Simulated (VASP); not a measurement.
Method: LDA (Ceperley-Alder, Perdew-Zunger), VASP's LDA PAW potentials (set 64) (plane waves; VASP 6.6.1).

VASP ran on this input.

File KPOINTS:
```
Automatic mesh
0
Gamma
5 5 5
0 0 0
```

**INCAR**
```
! general
SYSTEM  = Fe2B
PREC    = Accurate
ENCUT   = 400
LREAL   = .FALSE.
LASPH   = .TRUE.

! electronic loop
EDIFF   = 1E-6
NELM    = 100
ALGO    = Normal
LMAXMIX = 4

! smearing
ISMEAR  = -1
SIGMA   = 0.1

! spin
ISPIN   = 2

! ions
ISIF    = 2

! output
LWAVE   = .FALSE.
LCHARG  = .FALSE.
LORBIT  = 11
```

**POSCAR**
```
Fe2B
4.1755120
 -0.6096725384   0.6096725384   0.5065558427
  0.6096725384  -0.6096725384   0.5065558427
  0.6096725384   0.6096725384  -0.5065558427
Fe B
4 2
Direct
  0.6675500000   0.1675500000   0.8351000000
  0.3324500000   0.8324500000   0.1649000000
  0.1675500000   0.3324500000   0.5000000000
  0.8324500000   0.6675500000   0.5000000000
  0.2500000000   0.2500000000   0.0000000000
  0.7500000000   0.7500000000   0.0000000000
```

POTCAR, in this order: Fe B (LDA.64 set). Program: vasp_std. The INCAR's line for the spin-polarised start is left out here.

Output of the run:

**OUTCAR**
```
 ion  position               nearest neighbor table
   1  0.668  0.168  0.835-   5 2.17   6 2.17   5 2.17   6 2.17   2 2.41   2 2.43   2 2.43   3 2.68
                             4 2.68   4 2.68   3 2.68   4 2.72   3 2.72   3 2.72   4 2.72
   2  0.332  0.832  0.165-   5 2.17   6 2.17   5 2.17   6 2.17   1 2.41   1 2.43   1 2.43   3 2.68
                             4 2.68   4 2.68   3 2.68   4 2.72   3 2.72   4 2.72   3 2.72
   3  0.168  0.332  0.500-   6 2.17   5 2.17   5 2.17   6 2.17   4 2.41   4 2.43   4 2.43   2 2.68
                             1 2.68   2 2.68   1 2.68   1 2.72   2 2.72   1 2.72   2 2.72
   4  0.832  0.668  0.500-   5 2.17   6 2.17   6 2.17   5 2.17   3 2.41   3 2.43   3 2.43   1 2.68
                             2 2.68   1 2.68   2 2.68   2 2.72   1 2.72   1 2.72   2 2.72
   5  0.250  0.250  0.000-   6 2.12   6 2.12   1 2.17   2 2.17   3 2.17   4 2.17   3 2.17   4 2.17
                             1 2.17   2 2.17
   6  0.750  0.750  0.000-   5 2.12   5 2.12   1 2.17   2 2.17   4 2.17   2 2.17   4 2.17   1 2.17
                             3 2.17   3 2.17
  LATTYP: Found a body centered tetragonal cell.
 ALAT       =     5.0913900000
 C/A-ratio  =     0.8308654415
 Subroutine PRICEL returns:
 Original cell was already a primitive cell.
 Subroutine GETGRP returns: Found 16 space group operations
The static configuration has the point symmetry C_4h.
 The point group associated with its full space group is D_4h.
The dynamic configuration has the point symmetry C_4h.
The overall configuration has the point symmetry C_4h.
 Subroutine INISYM returns: Found 16 space group operations
 Subroutine IBZKPT returns following result:
...
```

File OSZICAR:
```
       N       E                     dE             d eps       ncg     rms          rms(c)
DAV:   1     0.244413881089E+03    0.24441E+03   -0.13925E+04  2232   0.132E+03
DAV:   2    -0.423704991064E+02   -0.28678E+03   -0.26871E+03  2232   0.313E+02
DAV:   3    -0.611534602035E+02   -0.18783E+02   -0.17323E+02  2640   0.103E+02
DAV:   4    -0.617300151717E+02   -0.57655E+00   -0.57315E+00  2988   0.180E+01
DAV:   5    -0.617397469475E+02   -0.97318E-02   -0.97222E-02  2743   0.201E+00    0.353E+01
DAV:   6    -0.579531301743E+02    0.37866E+01   -0.66478E+01  3030   0.123E+02    0.195E+01
DAV:   7    -0.541939979827E+02    0.37591E+01   -0.17614E+01  2679   0.637E+01    0.949E+00
DAV:   8    -0.541485672339E+02    0.45431E-01   -0.10421E+00  2781   0.750E+00    0.276E+00
DAV:   9    -0.540716083590E+02    0.76959E-01   -0.93599E-02  2980   0.415E+00    0.918E-01
DAV:  10    -0.540587377097E+02    0.12871E-01   -0.90342E-03  3105   0.794E-01    0.301E-01
DAV:  11    -0.540572974420E+02    0.14403E-02   -0.92647E-04  2604   0.297E-01    0.125E-01
DAV:  12    -0.540572810195E+02    0.16423E-04   -0.80171E-05  3084   0.111E-01    0.501E-02
DAV:  13    -0.540572900788E+02   -0.90593E-05   -0.37002E-05  3540   0.836E-02    0.220E-02
DAV:  14    -0.540572897144E+02    0.36439E-06   -0.64435E-06  2898   0.307E-02
   1 F= -.54057290E+02 E0= -.53958291E+02  d E =-.197998E+00  mag=     6.2997
```

OUTCAR:
```
------------------------ aborting loop because EDIFF is reached ----------------------------------------
  FORCE on cell =-STRESS in cart. coord.  units (eV):
  Direction    XX          YY          ZZ          XY          YZ          ZX
  --------------------------------------------------------------------------------------
  Total       -8.4692974     -8.4692974     -7.6641825      0.0000000      0.0000000      0.0000000
  in kB     -247.4845949   -247.4845949   -223.9580224      0.0000000      0.0000000      0.0000000
  external PRESSURE =    -239.6424040 kB  Pullay stress =       0.0000000 kB
  volume of cell :       54.83
      direct lattice vectors                 reciprocal lattice vectors
    -2.545695000  2.545695000  2.115130000     0.000000000  0.196410018  0.236392089
     2.545695000 -2.545695000  2.115130000     0.196410018  0.000000000  0.236392089
     2.545695000  2.545695000 -2.115130000     0.196410018  0.196410018  0.000000000
 POSITION                                       TOTAL-FORCE (eV/Angst)
 -----------------------------------------------------------------------------------
      0.85306      3.39876      0.00000        -0.090780     -0.090780      0.000000
      1.69263     -0.85306      2.11513         0.090780      0.090780     -0.000000
      1.69263      0.85306      0.00000         0.090780     -0.090780     -0.000000
      0.85306      1.69263      2.11513        -0.090780      0.090780      0.000000
      0.00000      0.00000      1.05757        -0.000000     -0.000000      0.000000
      0.00000      0.00000      3.17270        -0.000000      0.000000      0.000000
 -----------------------------------------------------------------------------------
    total drift:                                0.000000     -0.000000      0.000000
  FREE ENERGIE OF THE ION-ELECTRON SYSTEM (eV)
  ---------------------------------------------------
  free  energy   TOTEN  =       -54.0572897144 eV

  energy  without entropy=      -53.8592917403  energy(sigma->0) =      -53.95829073

 total charge

# of ion       s       p       d       tot
------------------------------------------
    1        0.466   0.638   6.363   7.467
    2        0.466   0.638   6.363   7.467
    3        0.466   0.638   6.363   7.467
    4        0.466   0.638   6.363   7.467
    5        0.672   1.130   0.000   1.802
    6        0.672   1.130   0.000   1.802
--------------------------------------------------
tot          3.207   4.813  25.453  33.473

 magnetization (x)

# of ion       s       p       d       tot
------------------------------------------
    1       -0.003  -0.018   1.626   1.606
    2       -0.003  -0.018   1.626   1.606
    3       -0.003  -0.018   1.626   1.606
    4       -0.003  -0.018   1.626   1.606
    5       -0.018  -0.066   0.000  -0.084
    6       -0.018  -0.066   0.000  -0.084
--------------------------------------------------
tot         -0.048  -0.205   6.506   6.254
```
(Selected blocks of OUTCAR.)

At this cut-off the stress carries a Pulay error, which pulls relaxed volumes low. The run has a spin-polarised start.

The structure comes from a computed database's Fe2B entry; how it stands against other phases isn't given here. The cell was not relaxed at this level. The k-mesh is coarse (spacing up to 0.39 per Å, 2π included), so the numbers may not be converged in it.
